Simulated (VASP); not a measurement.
# RbSnH3 (Pm-3m) in VASP: single point with LDA

Aim: the single point of RbSnH3 with LDA.

Everything below comes from runs of VASP 6.6.1. Logs are shortened: lines on timing, memory, paths and dates and some standing lists are left out, and cuts for length are marked.

### Step 1. The structure

The structure is cubic, space group Pm-3m (No. 221). Conventional cell: a = 4.700 Å, b = 4.700 Å, c = 4.700 Å, α = 90.00°, β = 90.00°, γ = 90.00°. Rb (site symmetry m-3m) has 12 H at 3.32 Å as nearest neighbours. Sn (site symmetry m-3m) is surrounded by 6 H at 2.35 Å. H (site symmetry 4/mmm) has 2 Sn at 2.35 Å as nearest neighbours.

The cell was built by a generator and needn't be a form met in nature.

### Step 2. Single point, LDA

Input file INCAR:

```
SYSTEM = RbSnH3
ALGO = Normal
EDIFF = 1E-6
ENCUT = 520
GGA = CA
ISIF = 2
ISMEAR = 0
LASPH = .TRUE.
LCHARG = .FALSE.
LREAL = .FALSE.
LWAVE = .FALSE.
NBANDS = 21
NELM = 60
PREC = Accurate
SIGMA = 0.1
```

Input file KPOINTS:

```
k-points
0
G
  4 4 4
  0 0 0
```

Input file POSCAR:

```
RbSnH3
1.0
    4.7000000000      0.0000000000      0.0000000000
    0.0000000000      4.7000000000      0.0000000000
    0.0000000000      0.0000000000      4.7000000000
Rb Sn H
1 1 3
Direct
    0.0000000000      0.0000000000      0.0000000000
    0.5000000000      0.5000000000      0.5000000000
    0.5000000000      0.5000000000      0.0000000000
    0.5000000000      0.0000000000      0.5000000000
    0.0000000000      0.5000000000      0.5000000000
```

Potentials or basis: VASP PAW LDA potentials, release 64 (Rb_sv, Sn_d, H).

Launch:

```bash
cat potpaw_LDA.64/Rb_sv/POTCAR potpaw_LDA.64/Sn_d/POTCAR potpaw_LDA.64/H/POTCAR > POTCAR
mpirun -np 1 vasp_std > vasp.out
```

OUTCAR:

```text
SYSTEM = RbSnH3
   EDIFF = 1E-6
   ENCUT = 520
   GGA = CA
   ISIF = 2
   ISMEAR = 0
   LASPH = .TRUE.
   LREAL = .FALSE.
   NELM = 60
   PREC = Accurate

 ion  position               nearest neighbor table
   1  0.000  0.000  0.000-   3 3.32   4 3.32   5 3.32   4 3.32   5 3.32   3 3.32   5 3.32   5 3.32
                             3 3.32   4 3.32   4 3.32   3 3.32   2 4.07   2 4.07   2 4.07   2 4.07
   2  0.500  0.500  0.500-   1 4.07   1 4.07   1 4.07   1 4.07   1 4.07   1 4.07   1 4.07   1 4.07

   3  0.500  0.500  0.000-   1 3.32   1 3.32   1 3.32   1 3.32
   4  0.500  0.000  0.500-   1 3.32   1 3.32   1 3.32   1 3.32
   5  0.000  0.500  0.500-   1 3.32   1 3.32   1 3.32   1 3.32

  LATTYP: Found a simple cubic cell.
 ALAT       =     4.7000000000

  Lattice vectors:

 A1 = (   4.7000000000,   0.0000000000,   0.0000000000)
 A2 = (   0.0000000000,   4.7000000000,   0.0000000000)
 A3 = (   0.0000000000,   0.0000000000,   4.7000000000)

Analysis of symmetry for initial positions (statically):
=====================================================================
 Subroutine PRICEL returns:
 Original cell was already a primitive cell.

 Routine SETGRP: Setting up the symmetry group for a
 simple cubic supercell.

 Subroutine GETGRP returns: Found 48 space group operations
 (whereof 48 operations were pure point group operations)
 out of a pool of 48 trial point group operations.

The static configuration has the point symmetry O_h .

Analysis of symmetry for dynamics (positions and initial velocities):
=====================================================================
 Subroutine PRICEL returns:
 Original cell was already a primitive cell.

 Routine SETGRP: Setting up the symmetry group for a
 simple cubic supercell.

 Subroutine GETGRP returns: Found 48 space group operations
 (whereof 48 operations were pure point group operations)
 out of a pool of 48 trial point group operations.

The dynamic configuration has the point symmetry O_h .

 Subroutine INISYM returns: Found 48 space group operations
 (whereof 48 operations are pure point group operations),
 and found     1 'primitive' translations

----------------------------------------------------------------------------------------

                                     Primitive cell

  volume of cell :     103.8230

  direct lattice vectors                    reciprocal lattice vectors
     4.700000000  0.000000000  0.000000000     0.212765957  0.000000000  0.000000000
     0.000000000  4.700000000  0.000000000     0.000000000  0.212765957  0.000000000
     0.000000000  0.000000000  4.700000000     0.000000000  0.000000000  0.212765957

  length of vectors
     4.700000000  4.700000000  4.700000000     0.212765957  0.212765957  0.212765957

  position of ions in fractional coordinates (direct lattice)
     0.000000000  0.000000000  0.000000000
     0.500000000  0.500000000  0.500000000
     0.500000000  0.500000000  0.000000000
     0.500000000  0.000000000  0.500000000
     0.000000000  0.500000000  0.500000000

  ion indices of the primitive-cell ions
   primitive index   ion index
                 1           1
                 2           2
                 3           3
                 4           4
                 5           5

----------------------------------------------------------------------------------------

 KPOINTS: k-points

Automatic generation of k-mesh.
 Grid dimensions read from file:
 generate k-points for:    4    4    4

 Generating k-lattice:

  Cartesian coordinates                     Fractional coordinates (reciprocal lattice)
     0.053191489  0.000000000  0.000000000     0.250000000  0.000000000  0.000000000
     0.000000000  0.053191489  0.000000000     0.000000000  0.250000000  0.000000000
     0.000000000  0.000000000  0.053191489     0.000000000  0.000000000  0.250000000

  Length of vectors
     0.053191489  0.053191489  0.053191489

  Shift w.r.t. Gamma in fractional coordinates (k-lattice)
     0.000000000  0.000000000  0.000000000

 Subroutine IBZKPT returns following result:
 ===========================================

 Found     10 irreducible k-points:

 Following reciprocal coordinates:
            Coordinates               Weight
  0.000000  0.000000  0.000000      1.000000
  0.250000  0.000000  0.000000      6.000000
  0.500000  0.000000  0.000000      3.000000
  0.250000  0.250000  0.000000     12.000000
  0.500000  0.250000  0.000000     12.000000
  0.500000  0.500000  0.000000      3.000000
  0.250000  0.250000  0.250000      8.000000
  0.500000  0.250000  0.250000     12.000000
  0.500000  0.500000  0.250000      6.000000
  0.500000  0.500000  0.500000      1.000000
   k-points           NKPTS =     10   k-points in BZ     NKDIM =     10   number of bands    NBANDS=     21
   number of dos      NEDOS =    301   number of ions     NIONS =      5
   total plane-waves  NPLWV =  46656
   dimension x,y,z NGX =    36 NGY =   36 NGZ =   36
   dimension x,y,z NGXF=    72 NGYF=   72 NGZF=   72
   ions per type =               1   1   3
   NGX,Y,Z   is equivalent  to a cutoff of  12.73, 12.73, 12.73 a.u.
   NGXF,Y,Z  is equivalent  to a cutoff of  25.47, 25.47, 25.47 a.u.
 SYSTEM =  RbSnH3
   PREC   = accura    normal or accurate (medium, high low for compatibility)
   ISTART =      0    job   : 0-new  1-cont  2-samecut
   ICHARG =      2    charge: 1-file 2-atom 10-const
   ISPIN  =      1    spin polarized calculation?
   LNONCOLLINEAR =      F non collinear calculations
   LSORBIT =      F    spin-orbit coupling
   LASPH  =      T    aspherical Exc in radial PAW
   ENCUT  =  520.0 eV  38.22 Ry    6.18 a.u.   8.74  8.74  8.74*2*pi/ulx,y,z
   NELM   =     60;   NELMIN=  2; NELMDL= -5     # of ELM steps
   EDIFF  = 0.1E-05   stopping-criterion for ELM
   LREAL  =      F    real-space projection
   EDIFFG = 0.1E-04   stopping-criterion for IOM
   NSW    =      0    number of steps for IOM
   IBRION =     -1    ionic relax: 0-MD 1-quasi-New 2-CG
   NFREE  =      0    steps in history (QN), initial steepest desc. (CG)
   ISIF   =      2    stress and relaxation
   ISYM   =      2    0-nonsym 1-usesym 2-fastsym
   POTIM  = 0.5000    time-step for ionic-motion
   TEBEG  =    0.0;   TEEND  =   0.0 temperature during run
   PSTRESS=    0.0 pullay stress
   NELECT =      26.0000    total number of electrons
   NUPDOWN=      -1.0000    fix difference up-down
   EMIN   =  10.00;   EMAX   =-10.00  energy-range for DOS
   EFERMI =   0.00;   METHOD = LEGACY
   ISMEAR =     0;   SIGMA  =   0.10  broadening in eV -4-tet -1-fermi 0-gaus
   EFERMI_NEDOS =   21; number of points for ismear=-14 and -15
   IALGO  =     38    algorithm
   IMIX   =      4    mixing-type and parameters
     AMIX     =   0.40;   BMIX     =  1.00
     AMIX_MAG =   1.60;   BMIX_MAG =  1.00
  volume/ion in A,a.u.               =      20.76       140.13
  Fermi-wavevector in a.u.,A,eV,Ry     =   1.031893  1.949995 14.487533  1.064804
  Thomas-Fermi vector in A             =   2.166064
   LORBIT       =      0    0 simple, 1 ext, 2 COOP (PROOUT), +10 PAW based schemes
   GGA     = CA    functional components
   LHFCALC =     F    Hartree Fock is set to
   AEXX    =    0.0000 exact exchange contribution
   IVDW    =     0    specifies the selected vdW correction
   LEPSILON=     F    determine dielectric tensor
   LRPA    =     F    only Hartree local field effects (RPA)
 non-spin polarized calculation
 Gauss-broadening in eV      SIGMA  =   0.10
  energy-cutoff  :      520.00
  volume of cell :      103.82
 maximum number of plane-waves:      2826
 NGX is ok and might be reduce to    36
   NGX = 17   NGY = 17   NGZ = 17

 number of electron      25.9999985 magnetization

 Free energy of the ion-electron system (eV)
  ---------------------------------------------------
  ext. energy  EPLUGINS =         0.00000000
  ---------------------------------------------------
  free energy    TOTEN  =       -15.07958248 eV

  energy without entropy =      -15.06650439  energy(sigma->0) =      -15.07304343

 E-fermi :   2.0052     XC(G=0):  -8.1755

 val. band max:        1.8315479708   @ k =   0.2500   0.0000   0.0000
 cond. band min:       2.0514476644   @ k =   0.0000   0.0000   0.0000
 fundamental gap:      0.2198996936
 Fermi energy:         2.0052448644

 k-point     1 :       0.0000    0.0000    0.0000
  band No.  band energies     occupation
      1     -25.8822      2.00000
      2     -19.7812      2.00000
      3     -19.7812      2.00000
      4     -19.7790      2.00000
      5     -19.7790      2.00000
      6     -19.7790      2.00000
[... 13 lines left out ...]
     20       7.8654      0.00000
     21       7.8654      0.00000

 k-point     2 :       0.2500    0.0000    0.0000
  band No.  band energies     occupation
      1     -25.8802      2.00000
      2     -19.7811      2.00000
      3     -19.7796      2.00000
      4     -19.7796      2.00000
      5     -19.7789      2.00000
      6     -19.7764      2.00000
[... 13 lines left out ...]
     20       7.5438      0.00000
     21       7.6545      0.00000

 k-point     3 :       0.5000    0.0000    0.0000
  band No.  band energies     occupation
      1     -25.8782      2.00000
      2     -19.7810      2.00000
      3     -19.7802      2.00000
      4     -19.7802      2.00000
      5     -19.7789      2.00000
      6     -19.7717      2.00000
[... 13 lines left out ...]
     20       7.9631      0.00000
     21       8.1861      0.00000
[... 121 lines left out ...]
 k-point     9 :       0.5000    0.5000    0.2500
  band No.  band energies     occupation
      1     -25.8724      2.00000
      2     -19.7813      2.00000
      3     -19.7807      2.00000
      4     -19.7807      2.00000
      5     -19.7715      2.00000
      6     -19.7668      2.00000
[... 13 lines left out ...]
     20       8.5965      0.00000
     21       8.6059      0.00000

 k-point    10 :       0.5000    0.5000    0.5000
  band No.  band energies     occupation
      1     -25.8706      2.00000
      2     -19.7814      2.00000
      3     -19.7814      2.00000
      4     -19.7814      2.00000
      5     -19.7668      2.00000
      6     -19.7668      2.00000
[... 13 lines left out ...]
     20       7.9134      0.00000
     21       9.1407      0.00000

------------------------ aborting loop because EDIFF is reached ----------------------------------------

  FORCE on cell =-STRESS in cart. coord.  units (eV):
  Direction    XX          YY          ZZ          XY          YZ          ZX
  --------------------------------------------------------------------------------------
  -------------------------------------------------------------------------------------
  Total       -3.1681789     -3.1681789     -3.1681789     -0.0000000     -0.0000000      0.0000000
  in kB      -48.8907505    -48.8907505    -48.8907505     -0.0000000     -0.0000000      0.0000000
  external PRESSURE =     -48.8907505 kB  Pullay stress =       0.0000000 kB

 VOLUME and BASIS-vectors are now :
 -----------------------------------------------------------------------------
  energy-cutoff  :      520.00
  volume of cell :      103.82
      direct lattice vectors                 reciprocal lattice vectors
     4.700000000  0.000000000  0.000000000     0.212765957  0.000000000  0.000000000
     0.000000000  4.700000000  0.000000000     0.000000000  0.212765957  0.000000000
     0.000000000  0.000000000  4.700000000     0.000000000  0.000000000  0.212765957

 POSITION                                       TOTAL-FORCE (eV/Angst)
 -----------------------------------------------------------------------------------
      0.00000      0.00000      0.00000         0.000000      0.000000      0.000000
      2.35000      2.35000      2.35000         0.000000      0.000000      0.000000
      2.35000      2.35000      0.00000         0.000000      0.000000      0.000000
      2.35000      0.00000      2.35000         0.000000      0.000000      0.000000
      0.00000      2.35000      2.35000         0.000000      0.000000      0.000000
 -----------------------------------------------------------------------------------
    total drift:                                0.000000      0.000000      0.000000

  FREE ENERGIE OF THE ION-ELECTRON SYSTEM (eV)
  ---------------------------------------------------
  free  energy   TOTEN  =       -15.0795824780 eV

  energy  without entropy=      -15.0665043853  energy(sigma->0) =      -15.07304343
```

Run time: 17 s. Hardware: 1 thread of AMD EPYC 7R13 (Zen 3), shared host; peak memory 0.15 GiB.

Results:

| Property | Result |
| --- | --- |
| Free energy | -15.0796 eV |
| Pressure | -4.9 GPa |
| Band gap on the k mesh | none (metal or under the smearing width) |
